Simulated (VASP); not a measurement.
Data:

```xyz
8
Lattice="2.8876 0.0000 0.0000 -1.4438 2.5007 0.0000 0.0000 0.0000 13.1048" Properties=species:S:1:pos:R:3 pbc="T T T"
Al    -0.0129     1.6330     3.2045
Al     1.3429     0.7321     9.7990
V      0.1338     1.7854     7.6616
V      1.4606     0.9335     5.4211
V      1.3685     0.7581     1.0848
V     -0.0487     1.7095    12.0337
C      0.0126     0.0557    -0.0083
C      0.0746    -0.1051     6.6704
```

Computed with PBE GGA, VASP's PBE PAW potentials (set 64) (plane waves; VASP). Run with 400 eV cut-off, 11×11×2 Γ-centred mesh, first-order Methfessel-Paxton smearing of 0.27 eV, potentials Al V_sv C.

At this cut-off the stress carries a Pulay error, which pulls relaxed volumes low.

Task: Which forces act on the atoms, in eV/Å?

Result: 
```json
[
 {"atom": "Al1", "Fx": "-0.018", "Fy": "0.087", "Fz": "0.573"},
 {"atom": "Al2", "Fx": "0.242", "Fy": "0.464", "Fz": "0.612"},
 {"atom": "V3", "Fx": "-1.346", "Fy": "-2.629", "Fz": "1.848"},
 {"atom": "V4", "Fx": "0.310", "Fy": "-1.852", "Fz": "0.015"},
 {"atom": "V5", "Fx": "1.257", "Fy": "1.536", "Fz": "1.044"},
 {"atom": "V6", "Fx": "0.680", "Fy": "-0.114", "Fz": "-1.527"},
 {"atom": "C7", "Fx": "-1.804", "Fy": "-1.487", "Fz": "-0.011"},
 {"atom": "C8", "Fx": "0.679", "Fy": "3.995", "Fz": "-2.554"}
]
```

Task: Give the stress tensor in GPa (positive for a compressed cell).

Result: 
```
 8.22   0.47  -1.44
 0.47   5.14   1.45
-1.44   1.45   7.65
```
The pressure is its mean diagonal, 7.00 GPa.

The structure comes from a computed database's AlV2C entry; how it stands against other phases isn't given here. The cell was not relaxed at this level, atoms are displaced from their ideal sites. The run is not spin-polarised, so no magnetic state was tried.
